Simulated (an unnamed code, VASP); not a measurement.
**NaCuCl3 in two plane-wave programs**

Wanted: the spread between two codes on one cell, functional and k mesh. The cell is invented: As first built, before any earlier steps moved the atoms (in the runner's words): it takes the TlCuCl3 structure with some of its atoms replaced by other elements, volume scaled by an estimate. It may not be a known or stable phase. The cell is taken from a series of VASP runs on this material, whose earlier steps may have relaxed, scaled or displaced it; both programs get it as it stands.

Program: the unnamed code. Level of theory: plane waves, with VASP 6.6.1 beside it; band structure at r2SCAN. Results are calculated unless marked as measured.

### Step 1. Set-up

The structure is cubic, space group Pm-3m (No. 221). Conventional cell: a = 4.736 Å, b = 4.736 Å, c = 4.736 Å, α = 90.00°, β = 90.00°, γ = 90.00°. Cu has 6 Cl at 2.37 Å nearest. Nearest to Cl lie 2 Cu at 2.37 Å and 4 Na at 3.35 Å. Nearest to Na lie 12 Cl at 3.35 Å. As first built, before any earlier steps moved the atoms (in the runner's words): sites of the TlCuCl3 structure (space group 221) filled with other elements, volume scaled by an estimate. Farther neighbours and most contacts between anions are not listed.

Structure file:

```cif
data_structure
_symmetry_space_group_name_H-M 'Pm-3m'
_symmetry_Int_Tables_number 221
_cell_length_a 4.7355
_cell_length_b 4.7355
_cell_length_c 4.7355
_cell_angle_alpha 90.000
_cell_angle_beta 90.000
_cell_angle_gamma 90.000
_cell_volume 106.20
loop_
_atom_site_label
_atom_site_type_symbol
_atom_site_symmetry_multiplicity
_atom_site_Wyckoff_symbol
_atom_site_fract_x
_atom_site_fract_y
_atom_site_fract_z
_atom_site_occupancy
Cu1 Cu 1 b 0.50000 0.50000 0.50000 1
Cl1 Cl 3 c 0.00000 0.50000 0.50000 1
Na1 Na 1 a 0.00000 0.00000 0.00000 1
```

### Step 2. The unnamed code: band structure, r2SCAN

The unnamed code runs on its default PAW (the set named soft_2) files.

A single point gives forces, pressure and levels at one fixed geometry, so differences don't come from the geometry; what else differs is listed under the comparison.

input.yaml

```yaml
crystal:
  lattice:
    - [4.7355296408, 0.0, 0.0]
    - [0.0, 4.7355296408, 0.0]
    - [0.0, 0.0, 4.7355296408]
  atoms:
    - { symbol: Cu, position: [0.5, 0.5, 0.5] }
    - { symbol: Cl, position: [0.0, 0.5, 0.5] }
    - { symbol: Cl, position: [0.5, 0.0, 0.5] }
    - { symbol: Cl, position: [0.5, 0.5, 0.0] }
    - { symbol: Na, position: [0.0, 0.0, 0.0] }
hamiltonian:
  xc: r2scan
  pseudopotentials: { kind: paw }
kpoints:
  mp_grid: { grid: [5, 5, 5] }
  band_path:
    path:
      - [0.0, 0.0, 0.0]
      - [0.0, 0.1, 0.0]
      - [0.0, 0.2, 0.0]
      - [0.0, 0.3, 0.0]
      - [0.0, 0.43333, 0.0]
      - [0.0, 0.5, 0.0]
      - [0.1, 0.5, 0.0]
      - [0.2, 0.5, 0.0]
      - [0.33333, 0.5, 0.0]
      - [0.43333, 0.5, 0.0]
      - [0.5, 0.5, 0.0]
      - [0.36667, 0.36667, 0.0]
      - [0.26667, 0.26667, 0.0]
      - [0.16667, 0.16667, 0.0]
      - [0.06667, 0.06667, 0.0]
      - [0.03333, 0.03333, 0.03333]
      - [0.13333, 0.13333, 0.13333]
      - [0.23333, 0.23333, 0.23333]
      - [0.33333, 0.33333, 0.33333]
      - [0.46667, 0.46667, 0.46667]
      - [0.46667, 0.5, 0.46667]
      - [0.36667, 0.5, 0.36667]
      - [0.23333, 0.5, 0.23333]
      - [0.13333, 0.5, 0.13333]
      - [0.03333, 0.5, 0.03333]
      - [0.5, 0.5, 0.03333]
      - [0.5, 0.5, 0.16667]
      - [0.5, 0.5, 0.26667]
      - [0.5, 0.5, 0.36667]
      - [0.5, 0.5, 0.5]
    npoints: 1
scf:
  occupations: { method: fermi_dirac, width: 0.05 }
  n_extra_bands: 8
output:
  forces: true
  stress: true
  eigenvalues: true
  write_density: true
  write_potential: true
  elf: true
  volumetric_format: npy
```

Launch:

```console
> dft run input.yaml --threads 2 --pin off --max-ram 4608MiB --backend cpu --events-out ev --progress --plain --runs-dir out
```

Numbers of over 12 decimals in the logs are rounded to 6 here.

Log:

```text
scf.n_extra_bands = 8 over 25 filled bands (N_el = 49.0): the run solves 33 bands
Engine: dft, aarch64-unknown-linux-gnu
Pseudopotentials: kind: paw
Pseudopotential: Cu, paw, valence charge 19, recommended cutoff 500 eV (meta_gga), Cu.paw
Pseudopotential: Cl, paw, valence charge 7, recommended cutoff 500 eV (meta_gga), Cl.paw
Pseudopotential: Na, paw, valence charge 9, recommended cutoff 500 eV (meta_gga), Na.paw
Functional definition: r2SCAN
  parameter k0 = 0.174
  parameter k1 = 0.065
  parameter a1 = 4.9479
  exchange = r2scan_x(k0 = k0, k1 = k1, a1 = a1)
  correlation = r2scan_c
Crystal: 5 atoms, lattice volume = 106.195 Å³
Basis set: ecut = 500 eV, 2721 PW (Γ), exchange–correlation on 144×144×144 points (64 copies of the dense FFT grid, shifted against one another)
Bands: 33, of which v1, the nominal top of the filled ones, is band 25 counted from 1 (24 counted from 0)
Symmetry: 48 space group operations
Space group: Pm-3m (ITA 221), of the structure as read, at distance tolerance 4.7e-5 Å
k-points: 10 of 125
Non-local potential: Cu, projectors of the file, l = 0: 3, l = 1: 2, l = 2: 3, l = 3: 1
Non-local potential: Cl, projectors of the file, l = 0: 2, l = 1: 2, l = 2: 2
Non-local potential: Na, projectors of the file, l = 0: 3, l = 1: 2, l = 2: 1
PAW form: soft (Blöchl's): semilocal exchange-correlation on the pseudo side does not see the compensation charge
PAW frozen core: Cu, regenerated for the run's functional (the file was generated under x = pbe(κ = 0.804, μ = 0.219515), c = pbe(β = 0.066725))
PAW frozen core: Cl, regenerated for the run's functional (the file was generated under x = pbe(κ = 0.804, μ = 0.219515), c = pbe(β = 0.066725))
PAW frozen core: Na, regenerated for the run's functional (the file was generated under x = pbe(κ = 0.804, μ = 0.219515), c = pbe(β = 0.066725))
PAW one-centre angular grid: Cu, 590 points (default); XC on 160 Gauss nodes
PAW one-centre angular grid: Cl, 302 points (default); XC on 160 Gauss nodes
PAW one-centre angular grid: Na, 302 points (default); XC on 339 of its mesh's 2595 points in the sphere
Initial density: superposition of atomic densities (neutral atoms: chi_scale 0, normalization atom), corrected by the library's trained network
Initial wavefunctions: pseudopotential atomic-orbital guess
Functional: x = r2scan, c = r2scan; τ floored in thin density (d = 2e-4 eV/Å³)
SCF iter   1: F=—  HF=-11376.250841 eV  |F-HF|=—  |Δ(HF+E_count)|=         —  Δρ=1.57e-2  dr2=1.42e-1  dr2_τ=1.08e-2  ethr=1.77e-3  ⟨swp⟩=6.6  Hψ=1505  notcnv=0  defer=4
preconditioner: auto → LDOS  [insulator: Δε(μ)=0.693 eV  Ē_g=15.939 eV  σ=0.050 eV  W_gap=0.61  n_scr=26 (ndim 8)  ℏωp=22.5 eV  f_vac=0.124  D(μ)=2.15/eV (n_scr^D=18)  ε∞_Penn≈3.0  β→1.0]
SCF iter   2: F=—  HF=-11376.265799 eV  |F-HF|=—  |Δ(HF+E_count)|=   1.50e-2  Δρ=4.43e-3  dr2=2.66e-2  dr2_τ=5.87e-4  ethr=2.89e-4  ⟨swp⟩=2.0  Hψ=682  notcnv=0  defer=20
SCF iter   3: F=—  HF=-11376.269178 eV  |F-HF|=—  |Δ(HF+E_count)|=   3.38e-3  Δρ=9.23e-3  dr2=6.27e-2  dr2_τ=3.67e-4  ethr=5.43e-5  ⟨swp⟩=2.0  Hψ=619  notcnv=0  defer=20
SCF iter   4: F=—  HF=-11376.259260 eV  |F-HF|=—  |Δ(HF+E_count)|=   9.92e-3  Δρ=4.70e-3  dr2=1.99e-2  dr2_τ=1.69e-4  ethr=5.43e-5  ⟨swp⟩=2.0  Hψ=457  notcnv=0  defer=20
SCF iter   5: F=—  HF=-11376.256038 eV  |F-HF|=—  |Δ(HF+E_count)|=   3.22e-3  Δρ=1.49e-3  dr2=1.60e-3  dr2_τ=2.97e-5  ethr=4.07e-5  ⟨swp⟩=2.2  Hψ=439  notcnv=0  defer=20
SCF iter   6: F=—  HF=-11376.255713 eV  |F-HF|=—  |Δ(HF+E_count)|=   3.25e-4  Δρ=8.15e-5  dr2=3.81e-6  dr2_τ=5.35e-7  ethr=3.27e-6  ⟨swp⟩=2.0  Hψ=482  notcnv=0  defer=20
SCF iter   7: F=—  HF=-11376.255714 eV  |F-HF|=—  |Δ(HF+E_count)|=   5.57e-7  Δρ=1.43e-5  dr2=8.85e-8  dr2_τ=1.01e-8  ethr=2.04e-10  ⟨swp⟩=12.7  Hψ=2756  notcnv=0
SCF iter   8: F=-11376.255714 eV  HF=-11376.255714 eV  |F-HF|=2.15e-9  |Δ(HF+E_count)|=   1.32e-7  Δρ=1.58e-6  dr2=1.76e-9  dr2_τ=2.07e-10  ethr=1.81e-10  ⟨swp⟩=6.2  Hψ=1903  notcnv=0
SCF 1 converged in 8 iterations: F = -11376.255714 eV  dr2 = 1.76e-9
  greatest PAW one-centre occupation: 1.000 electrons in one spin orbital (limit 2), on the Na atom at site 4 (counted from 0), in its partial waves of l = 0
NSCF: frozen V_eff on 30 k-points
SCF converged after 8 iterations
Free energy (F): -11376.255714 eV
Harris-Foulkes:  -11376.255714 eV  (|F-HF|=2.15e-9)
Internal energy: -11376.239635 eV  (E = F + TS)
E sigma→0 (E₀):  -11376.247674 eV
Entropy (-TS):   -0.016078 eV (-3.216 meV/atom)
Fermi energy:    3.888581 eV
--- Per-component energies (eV) ---
  E_band       = -880.299396
  E_kinetic    = 901.532228
  E_local      = -8356.515855  (includes V_loc(G=0)·N_el)
  E_nonlocal   = 600.953152
  E_hartree    = 3527.945377
  E_xc         = -431.821354
  E_vxc        = -581.840305  (∫ρ·V_xc dr)
  E_paw        = -3948.243566  (= ΣΔE_a)
  E_vpaw       = -534.959470  (= ΣTr[D̂ρ^β])
  E_aug_tail   = 0.000277  (compensation charges beyond the density's cutoff)
  E_vtau       = 34.641109  (kinetic-family band-sum trace: ∫τ·v_τ [+ j·A + Jᵃ·Aᵃ] dr)
  E_ewald      = -3669.353298
  E_core_change = -0.736596  (= ΣΔE_core)
  E_smearing   = -0.016078  (= −TS)
  E_closure    = -0.000000  (closes the sum)
  Σ components = -11376.255714   (vs F -11376.255714, Δ=0.00e0)
--- Forces (eV/Å), atoms counted from 1 ---
  atom   1  Cu     0.00000000    -0.00000000    -0.00000000
  atom   2  Cl     0.00000000     0.00000000     0.00000000
  atom   3  Cl    -0.00000000    -0.00000000    -0.00000000
  atom   4  Cl    -0.00000000    -0.00000000    -0.00000000
  atom   5  Na    -0.00000000    -0.00000000    -0.00000000
  max |Σ_I F_I| component: 1.45e-28 eV/Å
--- Stress (GPa, compression-positive) ---
        0.316437       0.000000      -0.000000
        0.000000       0.316437       0.000000
       -0.000000      -0.000000       0.316437
  P = ⅓ Tr σ = 0.3164 GPa (3.164 kbar)
--- Band table (eV; the first three rows and the last of 10) ---
  k-point 0: bands = [... 21 lower, 2.1285, 2.4911, 2.4911, 2.4911, 7.1127, 8.3227, 11.9042, 11.9042, ... 4 higher]
  k-point 1: bands = [... 21 lower, 2.2690, 2.5309, 2.5309, 2.7507, 7.7898, 8.9542, 11.8390, 12.4939, ... 4 higher]
  k-point 2: bands = [... 21 lower, 2.3543, 2.6089, 2.6089, 2.9772, 9.4036, 10.3046, 11.1345, 13.3006, ... 4 higher]
  k-point 9: bands = [... 21 lower, 2.9105, 2.9964, 4.5603, 4.5603, 9.1622, 11.0707, 11.8804, 11.8804, ... 4 higher]
```

The job ended after 6.6 s (2 threads of Arm Neoverse V1, shared host; peak memory 0.57 GiB).

Reading the cycles: dr2 is the Hartree energy of the density residual (eV), the measure of convergence; HF is the Harris–Foulkes estimate of the energy, which meets the free energy F at convergence.

(Continued in part 2 of 2.)

[Lines on the potential files, build, host, timing and source positions are cut from VASP's logs without a mark.]

[Logs are printed without paths, hosts, clocks, repeated set-up lines and the standing remarks that a program may print on its own settings, such as how far it seeks lower states.]

[Hosts, paths, dates, database ids (printed as entryN), source tags and the programs' standing remarks are cut or masked in the printed files.]
